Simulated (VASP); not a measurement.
Consider the following.

```
CELL_PARAMETERS angstrom
      3.32087     0.00000     0.00000
     -1.66044     2.87596     0.00000
      0.00000     0.00000    19.27610
ATOMIC_POSITIONS crystal
  Mo 0.66667 0.33333 0.50000
  Se 0.33333 0.66667 0.41409
  Se 0.33333 0.66667 0.58591
```

All values below come from r2SCAN meta-GGA, VASP's PBE PAW potentials (set 64) (plane waves; VASP 6.6.1). Numerical set-up: 400 eV cut-off, 9×9×1 Γ-centred mesh, tetrahedra with Blöchl corrections, potentials Mo_sv Se.

The cell holds a wide vacuum, so values per volume refer to the whole cell.

Task: Give the energies of bands 7 to 16 at the high-symmetry points, in eV from the valence-band maximum.

Result: 
```csv
band,Γ,M,K
7,-5.61,-5.84,-5.21
8,-2.32,-4.88,-4.68
9,-2.32,-3.99,-4.08
10,-1.88,-2.95,-3.57
11,-1.29,-1.96,-3.03
12,-1.29,-0.81,-2.22
13,-0.18,-0.70,0.00
14,2.98,1.99,1.52
15,2.98,2.43,2.85
16,3.23,3.84,3.26
```

The gap is direct, 1.52 eV, from the valence maximum at K to the conduction minimum at K.

The cell is a sheet with vacuum, built from a generated structure.
